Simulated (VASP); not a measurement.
Data:

```xyz
2
Lattice="0.0000 2.7360 2.7360 2.7360 0.0000 2.7360 2.7360 2.7360 0.0000" Properties=species:S:1:pos:R:3 pbc="T T T"
Al     0.0000     0.0000     0.0000
P      1.3680     1.3680     1.3680
```

All values below come from r2SCAN meta-GGA, VASP's PBE PAW potentials (set 64) (plane waves; VASP). Numerical set-up: 400 eV cut-off, 9×9×9 Γ-centred mesh, tetrahedra with Blöchl corrections, potentials Al P.

### Question
Tabulate the total density of states (states/eV per cell) against energy (eV; zero at the valence-band maximum or, without a gap, the Fermi level).

### Answer

```
E (eV) | DOS (states/eV)
    -9.94 | ############## 1.52
    -9.70 | ################ 1.74
    -9.58 | ############## 1.59
    -9.34 |  0.00
    -9.22 |  0.00
    -8.98 |  0.00
    -8.74 |  0.00
    -8.62 |  0.00
    -8.38 |  0.00
    -8.14 |  0.00
    -8.02 |  0.00
    -7.78 |  0.00
    -7.66 |  0.00
    -7.42 |  0.00
    -7.18 |  0.00
    -7.06 |  0.00
    -6.82 |  0.00
    -6.58 |  0.00
    -6.47 |  0.00
    -6.23 |  0.00
    -6.11 |  0.00
    -5.87 |  0.00
    -5.63 |  0.00
    -5.51 | ## 0.21
    -5.27 | ######## 0.92
    -5.03 | ############################## 3.33
    -4.91 | ############### 1.65
    -4.67 | ####### 0.77
    -4.55 | ###### 0.69
    -4.31 | ##### 0.51
    -4.07 | ### 0.37
    -3.95 | ### 0.35
    -3.71 | ### 0.30
    -3.59 | ### 0.28
    -3.35 | ######## 0.86
    -3.11 | ########## 1.09
    -2.99 | ########## 1.06
    -2.75 | ######### 1.02
    -2.51 | ########### 1.23
    -2.39 | ############# 1.42
    -2.15 | ############### 1.70
    -2.03 | ############### 1.71
    -1.79 | ################ 1.73
    -1.55 | ############### 1.66
    -1.44 | ############### 1.64
    -1.20 | ############### 1.70
    -0.96 | ############### 1.63
    -0.84 | ############# 1.45
    -0.60 | ######## 0.86
    -0.48 | ###### 0.68
    -0.24 | ### 0.37
     0.00 |  0.01
     0.12 |  0.00
     0.36 |  0.00
     0.48 |  0.00
     0.72 |  0.00
     0.96 |  0.00
     1.08 |  0.00
     1.32 |  0.00
     1.56 |  0.00
     1.68 |  0.00
     1.92 |  0.00
     2.04 |  0.02
     2.28 | # 0.10
     2.52 | ## 0.22
     2.64 | ## 0.26
     2.88 | ### 0.35
     3.12 | ##### 0.50
     3.24 | ##### 0.60
     3.48 | ######## 0.85
     3.60 | ########## 1.07
     3.83 | ############### 1.67
     4.07 | #################### 2.21
     4.19 | ################### 2.14
     4.43 | ############# 1.40
     4.67 | ### 0.34
     4.79 | ### 0.38
     5.03 | ########### 1.24
     5.15 | ################## 2.01
     5.39 | ###################### 2.40
```
Within 2 eV below the valence-band maximum the largest weight inside VASP's projection spheres is P p, then Al p.

The compound is AlP in the zinc blende structure. It was relaxed first.
